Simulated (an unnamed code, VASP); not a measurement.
# Cross-check of C (amorphous carbon) between VASP and the unnamed code, part 2 of 2

Wanted: the spread between two codes on one cell, functional and k mesh. Of the first pair: The structure shown is the start of the unnamed-code relaxation below; VASP solves that cell, so the two are compared at the walk's first step.

VASP 6.6.1 and the unnamed code.

So far. Step 3 (VASP: single point, PBE, start cell, pair 1): The run ends at a pressure of 43.15 GPa, with forces up to 2.3 eV/Å.

## Step 6: VASP: single point, PBE, relaxed atoms in a fixed cell, pair 2

Level of this step: PBE; plane waves and PAW (C) (VASP).

The same cell, functional, mesh and smearing now go to VASP, with its own data sets.

INCAR reads:

```
SYSTEM = C
PREC = Accurate
ENCUT = 600
EDIFF = 1E-06
NELM = 120
ISMEAR = 0
SIGMA = 0.05
LREAL = Auto
ALGO = Normal
GGA = PE
NBANDS = 216
LORBIT = 11
LWAVE = .FALSE.
LCHARG = .FALSE.
ISIF = 2
LASPH = .TRUE.
GGA_COMPAT = .FALSE.
EFERMI = MIDGAP
KPAR = 8
```

POSCAR reads:

```
C
1.0
    8.2330700000      0.1142400000     -0.2114700000
    0.1142400000      7.7815700000     -0.0817000000
   -0.2114700000     -0.0817000000      7.9173700000
C
80
Direct
    0.0046100000      0.8686700000      0.0259600000
    0.1807800000      0.2026000000      0.6076200000
    0.8997600000      0.9288500000      0.3076400000
    0.8276100000      0.4771000000      0.7235100000
    0.3163600000      0.8542300000      0.7319000000
    0.9181200000      0.0227000000      0.5992600000
    0.5359200000      0.5841800000      0.7271200000
    0.0701500000      0.1572700000      0.3180400000
    0.0987900000      0.9603100000      0.9065600000
    0.7348300000      0.0217700000      0.1013400000
    0.2804200000      0.5062500000      0.6147400000
    0.1217500000      0.5341700000      0.7021100000
    0.4156300000      0.2354500000      0.8943100000
    0.9210700000      0.7335100000      0.8822200000
    0.9966600000      0.4143100000      0.4462300000
    0.3287800000      0.4018300000      0.8829500000
    0.7928900000      0.8198600000      0.7707400000
    0.5084000000      0.2092900000      0.1868000000
    0.9260600000      0.1782700000      0.7077300000
    0.6568000000      0.4705500000      0.4740600000
    0.9761000000      0.4872300000      0.2674100000
    0.2356000000      0.1699500000      0.0882300000
    0.4672500000      0.5618800000      0.1255900000
    0.8036800000      0.2749400000      0.2364500000
    0.7490200000      0.5229800000      0.0325000000
    0.3990800000      0.4835800000      0.7355100000
    0.0599600000      0.6652400000      0.2690700000
    0.0506600000      0.3762400000      0.1354700000
    0.4571800000      0.2475400000      0.3611700000
    0.2060000000      0.6666600000      0.3830200000
    0.4144900000      0.0779700000      0.4457500000
    0.6348000000      0.2212400000      0.6539100000
    0.7358900000      0.1802300000      0.3791900000
    0.3834700000      0.8637000000      0.1808500000
    0.1342300000      0.3962600000      0.8293400000
    0.0157900000      0.8774700000      0.6160100000
    0.3860200000      0.8295100000      0.5801700000
    0.9083600000      0.0006000000      0.1309000000
    0.6703900000      0.1554400000      0.2019100000
    0.9291500000      0.7211900000      0.5341400000
    0.9721800000      0.5331100000      0.5898600000
    0.6798100000      0.5737600000      0.6302400000
    0.1964300000      0.0796700000      0.2454400000
    0.2339600000      0.3611400000      0.1576900000
    0.6924900000      0.5533200000      0.3350900000
    0.9481000000      0.7728000000      0.3565900000
    0.2756100000      0.8165500000      0.4358300000
    0.3103400000      0.4989400000      0.0455300000
    0.7585900000      0.7482100000      0.5979500000
    0.0390400000      0.4688900000      0.9723200000
    0.5262200000      0.9450100000      0.5424100000
    0.6783000000      0.9304500000      0.8238600000
    0.6170300000      0.2859900000      0.4743200000
    0.7943000000      0.2873800000      0.7226500000
    0.5891000000      0.0371900000      0.6964500000
    0.1195600000      0.7476400000      0.1187000000
    0.0668600000      0.2501100000      0.4687300000
    0.5955600000      0.5844600000      0.0099400000
    0.5229800000      0.6888100000      0.8734400000
    0.6301100000      0.9554600000      0.9921400000
    0.4121600000      0.8266000000      0.8817000000
    0.4652300000      0.1687100000      0.7360400000
    0.6680300000      0.8603500000      0.4673200000
    0.0998200000      0.2231900000      0.7685100000
    0.4485600000      0.9470800000      0.0269800000
    0.1471300000      0.1211300000      0.9226500000
    0.1625700000      0.6189700000      0.9954300000
    0.9585700000      0.2035900000      0.1765400000
    0.4844100000      0.7190300000      0.2307600000
    0.3119900000      0.9648100000      0.3248200000
    0.3359400000      0.1512900000      0.5971700000
    0.1390900000      0.8559200000      0.7559300000
    0.8755200000      0.5476600000      0.9098700000
    0.1019900000      0.6865200000      0.8214600000
    0.3212500000      0.3763200000      0.3312700000
    0.7921700000      0.4663100000      0.2098800000
    0.8036200000      0.0125900000      0.4422700000
    0.6245200000      0.7313000000      0.3288100000
    0.2832000000      0.5103100000      0.4375600000
    0.4040800000      0.1350600000      0.0466000000
```

KPOINTS reads:

```
Automatic mesh
0
Gamma
2 2 2
0 0 0
```

PAW data sets: C (PBE family, release 64).

Launch:

```sh
mpirun -np 8 vasp_std
```

Log:

```text
[banner, memory and clock lines left out]
running    8 mpi-ranks, on    1 nodes
[...]
[... a notice as in an earlier step ...]

 LDA part: xc-table for (Slater+PW92), standard interpolation
 POSCAR, INCAR and KPOINTS ok, starting setup
[...]
entering main loop
       N       E                     dE             d eps       ncg     rms          rms(c)
DAV:   1     0.128341805117E+04    0.12834E+04   -0.18553E+05  3456   0.162E+03
DAV:   2    -0.592598015771E+03   -0.18760E+04   -0.17662E+04  4160   0.312E+02
DAV:   3    -0.707551146371E+03   -0.11495E+03   -0.11225E+03  4168   0.715E+01
DAV:   4    -0.710344338735E+03   -0.27932E+01   -0.27741E+01  4240   0.111E+01
[...]
DAV:  16    -0.673085196523E+03   -0.48974E-05   -0.91284E-06  4192   0.740E-03    0.463E-03
DAV:  17    -0.673085197579E+03   -0.10558E-05   -0.20642E-06  2832   0.359E-03    0.171E-03
DAV:  18    -0.673085197702E+03   -0.12319E-06   -0.45661E-07  2376   0.159E-03
   1 F= -.67308520E+03 E0= -.67308492E+03  d E =-.557683E-03
```

OUTCAR, selected parts (step 6):

```text
  FREE ENERGIE OF THE ION-ELECTRON SYSTEM (eV)
  ---------------------------------------------------
  free  energy   TOTEN  =      -673.0851977021 eV

  energy  without entropy=     -673.0846400186  energy(sigma->0) =     -673.08491886
```

The run ends at a pressure of 28.75 GPa, with forces up to 0.053 eV/Å.

## Step 7: Side by side

What differs besides the data sets and the points named for the pairs above, as far as they apply: the cutoff is 420 eV in the unnamed code and 600 eV in VASP (PREC = Accurate, projectors in real space). Total energies have different zeros and are not compared.

Both answers:

```
              quantity  unnamed  VASP  difference
        pressure (GPa)   28.67  28.75       -0.08
gap on the k mesh (eV)   0.175  0.175       0.000
```

The largest component of a force difference here is 50 meV/Å. A gap on the mesh is an upper bound, since the band edges may lie between its points.

## Step 8: Summary of results

- r.m.s. force difference (single point, PBE, start cell, pair 1): 2.8 % of the r.m.s. force
- r.m.s. force difference (single point, PBE, relaxed atoms in a fixed cell, pair 2): 14 meV/Å

What this shows: The r.m.s. force difference is 14 meV/Å (single point, PBE, relaxed atoms in a fixed cell, pair 2), beyond the 12 meV/Å picked in this series as the mark of a large difference. What causes the difference of the single point, PBE, relaxed atoms in a fixed cell, pair 2 pair stays open here. Such differences can come from data sets, numerical settings and the points named under the comparisons, not from the functional's error against experiment.

[Lines on the potential files, build, host, timing and source positions are cut from VASP's logs without a mark.]

[Logs are printed without paths, hosts, clocks, repeated set-up lines and the standing remarks that a program may print on its own settings, such as how far it seeks lower states.]

[Hosts, paths, dates, database ids (printed as entryN), source tags and the programs' standing remarks are cut or masked in the printed files.]

[VASP runs that did not converge can be left out without a line of their own.]
